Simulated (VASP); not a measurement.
## Driving VASP from ASE on V

Do ASE scripts that read V from different structure formats give one answer, and do several routes find one equilibrium volume? All runs use LDA. Left out of this account: 1 further run (fields: a reference on another mesh). The start is a cell from a database of measured crystal structures.

Program: VASP 6.6.1. Level of theory: LDA, spin-polarised from a ferromagnetic start (one magnetic atom a cell); plane waves and PAW (V_sv), in the first sound run; inputs show where later runs differ. Results are calculated unless marked as measured.

### 1. Starting point

It takes space group Im-3m (No. 229, cubic). Conventional cell: a = 3.029 Å, b = 3.029 Å, c = 3.029 Å, α = 90.00°, β = 90.00°, γ = 90.00°. Nearest to V lie 8 V at 2.62 Å.

Coordinates:

```
V
1.0
    -1.51435    1.51435    1.51435
     1.51435   -1.51435    1.51435
     1.51435    1.51435   -1.51435
V
1
Direct
  0.00000 0.00000 0.00000
```

### 2. A single point (LDA, through ASE)

A single point through ASE, with the structure read from a POSCAR.

run.py reads:

```python
import numpy as np
from ase.calculators.vasp import Vasp
from ase.io import read
from ase.dft.bandgap import bandgap

atoms = read('structure.vasp')

calc = Vasp(
    xc='lda',
    pp='LDA',
    prec='Accurate',
    encut=400,
    ediff=1e-06,
    nelm=100,
    ismear=-1,
    sigma=0.05,
    lreal=False,
    algo='Normal',
    nbands=15,
    ispin=2,
    lasph=True,
    lmaxmix=4,
    lorbit=11,
    lwave=False,
    lcharg=False,
    kpar=2,
    isif=2,
    pp_version='64',
    setups={'V': '_sv'},
    kpts=(18, 18, 18),
    gamma=True,
    txt='vasp.out',
    magmom=[2.0],
)
atoms.calc = calc

print("energy (eV):", round(atoms.get_potential_energy(), 6))
print("Fermi level (eV):", round(calc.get_fermi_level(), 4))
print("forces (eV/A):")
print(np.round(atoms.get_forces(), 4))
print("stress (GPa, Voigt, tension positive):", np.round(atoms.get_stress() * 160.21766, 3))
print("magnetic moment (muB):", round(atoms.get_magnetic_moment(), 3))
gap, p1, p2 = bandgap(calc, direct=False)
print("gap on the mesh (eV):", round(gap, 4))
```

structure.vasp reads:

```
V
1.0
   -1.5143500000      1.5143500000      1.5143500000
    1.5143500000     -1.5143500000      1.5143500000
    1.5143500000      1.5143500000     -1.5143500000
V
1
Direct
    0.0000000000      0.0000000000      0.0000000000
```

PAW data sets: V_sv (LDA family, release 64).

Started as:

```console
> export ASE_VASP_COMMAND="mpirun -np 2 vasp_std"
> python run.py
```

What it wrote:

```text
energy (eV): -9.87152
Fermi level (eV): 9.1085
forces (eV/A):
[[ 0. -0.  0.]]
stress (GPa, Voigt, tension positive): [18.879 18.879 18.879 -0.    -0.    -0.   ]
magnetic moment (muB): 0.001
gap on the mesh (eV): 0.0
```

Elapsed: 32 s, on 2 MPI ranks of AMD EPYC 7R43, shared host; peak memory 0.22 GiB.

Lines that name or quote the potential files are left out of all logs, and their timing lines are given in words.

ASE turned this into the INCAR:

```
ENCUT = 400.000000
SIGMA = 0.050000
EDIFF = 1.00e-06
ALGO = Normal
PREC = Accurate
ISIF = 2
ISMEAR = -1
ISPIN = 2
KPAR = 2
LMAXMIX = 4
LORBIT = 11
NBANDS = 15
NELM = 100
MAGMOM = 1*2.0000
LASPH = .TRUE.
LCHARG = .FALSE.
LWAVE = .FALSE.
LREAL = .FALSE.
```

ASE turned this into the KPOINTS:

```
KPOINTS created by Atomic Simulation Environment
0
Gamma
18 18 18
0 0 0
```

VASP's own log, vasp.out:

```text
[banner, memory and clock lines left out]
running    2 mpi-ranks, on    1 nodes
 distrk:  each k-point on    1 cores,    2 groups
 distr:  one band on    1 cores,    1 groups

 POSCAR found type information on POSCAR V
 POSCAR found :  1 types and       1 ions
 LDA part: xc-table for (Slater(with rela. corr.)+CA(PZ))
 , standard interpolation
 POSCAR, INCAR and KPOINTS ok, starting setup
 FFT: planning ... GRIDC
 FFT: planning ... GRID_SOFT
 FFT: planning ... GRID
 WAVECAR not read
 entering main loop
       N       E                     dE             d eps       ncg     rms          rms(c)
DAV:   1     0.770048433027E+02    0.77005E+02   -0.56816E+03 11837   0.788E+02
DAV:   2    -0.962981892298E+01   -0.86635E+02   -0.83344E+02 12554   0.250E+02
DAV:   3    -0.108334250139E+02   -0.12036E+01   -0.12020E+01 13198   0.330E+01
DAV:   4    -0.108381183359E+02   -0.46933E-02   -0.46932E-02 13863   0.215E+00
DAV:   5    -0.108381562903E+02   -0.37954E-04   -0.37953E-04 13359   0.181E-01    0.194E+01
DAV:   6    -0.987832112764E+01    0.95984E+00   -0.20200E+00 12015   0.233E+01    0.243E+00
DAV:   7    -0.988274961480E+01   -0.44285E-02   -0.75411E-02 12904   0.270E+00    0.182E+00
DAV:   8    -0.988310355273E+01   -0.35394E-03   -0.56948E-03 12743   0.821E-01    0.812E-01
DAV:   9    -0.987891961772E+01    0.41839E-02   -0.19063E-03 13233   0.562E-01    0.216E-01
DAV:  10    -0.987912610201E+01   -0.20648E-03   -0.50441E-04 13037   0.216E-01    0.431E-02
DAV:  11    -0.987914344013E+01   -0.17338E-04   -0.12156E-05 12715   0.339E-02    0.192E-02
DAV:  12    -0.987914736863E+01   -0.39285E-05   -0.19997E-06 11739   0.165E-02    0.542E-03
DAV:  13    -0.987914762612E+01   -0.25749E-06   -0.96288E-08  6382   0.322E-03
   1 F= -.98791476E+01 E0= -.98715198E+01  d E =-.152556E-01  mag=     0.0002
```

From OUTCAR (step 2):

```text
ion  position               nearest neighbor table
   1  0.000  0.000  0.000-

  LATTYP: Found a body centered cubic cell.
 ALAT       =     3.0287000000

 Subroutine GETGRP returns: Found 48 space group operations
 (whereof 48 operations were pure point group operations)

The static configuration has the point symmetry O_h .

 Found    195 irreducible k-points:

   k-points           NKPTS =    195   k-points in BZ     NKDIM =    195   number of bands    NBANDS=     15

   dimension x,y,z NGX =    18 NGY =   18 NGZ =   18
   dimension x,y,z NGXF=    36 NGYF=   36 NGZF=   36

   ENCUT  =  400.0 eV  29.40 Ry    5.42 a.u.   4.28  4.28  4.28*2*pi/ulx,y,z

   NELECT =      13.0000    total number of electrons

 k-points in reciprocal lattice and weights: KPOINTS created by Atomic Simulation Env
   0.00000000  0.00000000  0.00000000       0.000
   0.05555556  0.00000000  0.00000000       0.002
   0.11111111  0.00000000  0.00000000       0.002
   0.16666667  0.00000000  0.00000000       0.002
   0.22222222  0.00000000  0.00000000       0.002
   0.27777778  0.00000000  0.00000000       0.002
   0.33333333  0.00000000  0.00000000       0.002
   0.38888889  0.00000000  0.00000000       0.002
   0.44444444  0.00000000  0.00000000       0.002
[...]
0.50000000  0.50000000  0.44444444       0.002
   0.50000000  0.50000000  0.50000000       0.000

 average (electrostatic) potential at core
       1 -70.9901

 E-fermi :   9.1085

 spin component 1
 k-point     1 :       0.0000    0.0000    0.0000
  band No.  band energies     occupation
      1     -53.8778      1.00000
      2     -27.6379      1.00000
      3     -27.6379      1.00000
      4     -27.6379      1.00000
      5       2.6519      1.00000
      6       9.4884      0.00050
      7       9.4884      0.00050
      8       9.4884      0.00050
      9      11.4049      0.00000
     10      11.4049      0.00000
    ...

 k-point     2 :       0.0556    0.0000    0.0000
  band No.  band energies     occupation
      1     -53.8721      1.00000
      2     -27.6638      1.00000
      3     -27.6457      1.00000
      4     -27.6380      1.00000
      5       2.7738      1.00000
      6       9.4375      0.00139
      7       9.4786      0.00061
      8       9.5749      0.00009
      9      11.3462      0.00000
     10      11.4083      0.00000
    ...

 k-point     3 :       0.1111    0.0000    0.0000
  band No.  band energies     occupation
      1     -53.8560      1.00000
      2     -27.7397      1.00000
      3     -27.6690      1.00000
      4     -27.6380      1.00000
      5       3.1298      1.00000
      6       9.2938      0.02401
      7       9.4326      0.00153
      8       9.8277      0.00000
      9      11.2098      0.00000
     10      11.4200      0.00000
    ...

 k-point     4 :       0.1667    0.0000    0.0000
  band No.  band energies     occupation
    ...
      2     -27.8562      1.00000
      3     -27.7049      1.00000
      4     -27.6393      1.00000
      5       3.6881      1.00000
      6       9.0805      0.63649
      7       9.3177      0.01502
      8      10.2307      0.00000
      9      11.0922      0.00000
     10      11.4436      0.00000
     11      27.3116      0.00000
    ...

 k-point     5 :       0.2222    0.0000    0.0000
  band No.  band energies     occupation
    ...
      2     -27.9956      1.00000
      3     -27.7488      1.00000
      4     -27.6406      1.00000
      5       4.3857      1.00000
      6       8.8301      0.99620
      7       9.1513      0.29811
      8      10.7558      0.00000
      9      11.0702      0.00000
     10      11.4839      0.00000
     11      25.7633      0.00000
    ...

 k-point     6 :       0.2778    0.0000    0.0000
  band No.  band energies     occupation
    ...
      3     -27.7947      1.00000
      4     -27.6416      1.00000
      5       5.1059      1.00000
      6       8.5758      0.99998
      7       9.0590      0.72900
      8      11.1418      0.00000
      9      11.3600      0.00000
     10      11.5409      0.00000
     11      24.0007      0.00000
     12      26.9871      0.00000
    ...

  Total       -1.6368845     -1.6368845     -1.6368845      0.0000000      0.0000000      0.0000000
  in kB     -188.7947161   -188.7947161   -188.7947161      0.0000000      0.0000000      0.0000000
  external PRESSURE =    -188.7947161 kB  Pullay stress =       0.0000000 kB

  energy-cutoff  :      400.00
  volume of cell :       13.89
      direct lattice vectors                 reciprocal lattice vectors
    -1.514350000  1.514350000  1.514350000     0.000000000  0.330174662  0.330174662
     1.514350000 -1.514350000  1.514350000     0.330174662  0.000000000  0.330174662
     1.514350000  1.514350000 -1.514350000     0.330174662  0.330174662  0.000000000

 POSITION                                       TOTAL-FORCE (eV/Angst)
 -----------------------------------------------------------------------------------
      0.00000      0.00000      0.00000         0.000000     -0.000000      0.000000
 -----------------------------------------------------------------------------------
    total drift:                                0.000000     -0.000000      0.000000

  FREE ENERGIE OF THE ION-ELECTRON SYSTEM (eV)
  ---------------------------------------------------
  free  energy   TOTEN  =        -9.8791476261 eV

  energy  without entropy=       -9.8638920728  energy(sigma->0) =       -9.87151985

 total charge
# of ion       s       p       d       tot
------------------------------------------
    1        2.336   6.207   3.083  11.626

 magnetization (x)
# of ion       s       p       d       tot
------------------------------------------
    1        0.000   0.000   0.001   0.001

[... 6 further parts left out ...]
```

The moments of the start collapse, so the state is non-magnetic; other starts or orders were not tried. At this level the cell is under a tension of 18.9 GPa, so at these settings it is away from equilibrium.

Numbers from this step:

* SCF cycles: 13
* electrons: 13
* bands: 15
* irreducible k-points: 195
* symmetry operations: 48
* free energy (TOTEN): -9.879 eV
* energy at zero smearing: -9.872 eV
* Fermi energy: 9.108 eV
* pressure: -18.88 GPa
* metallic: yes

Spin moment in the PAW sphere by atom:

```csv
atom,spin moment in the PAW sphere (μB)
V1,0.0010
```

The pressure is -18.88 GPa and the largest force 0.000 eV/Å, so the cell is not at a minimum at these settings.

[end of part 1 of 4]

[Lines on the potential files, build, host, timing and source positions are cut from VASP's logs without a mark.]

[Logs are printed without paths, hosts, clocks, repeated set-up lines and the standing remarks that a program may print on its own settings, such as how far it seeks lower states.]

[Hosts, paths, dates, database ids (printed as entryN), source tags and the programs' standing remarks are cut or masked in the printed files.]

[A measured line is paired with the nearest computed mode of its activity, which favours agreement.]

[In band tables of VASP the shares of atoms and orbitals are scaled to a sum of 1 inside the atoms' spheres.]
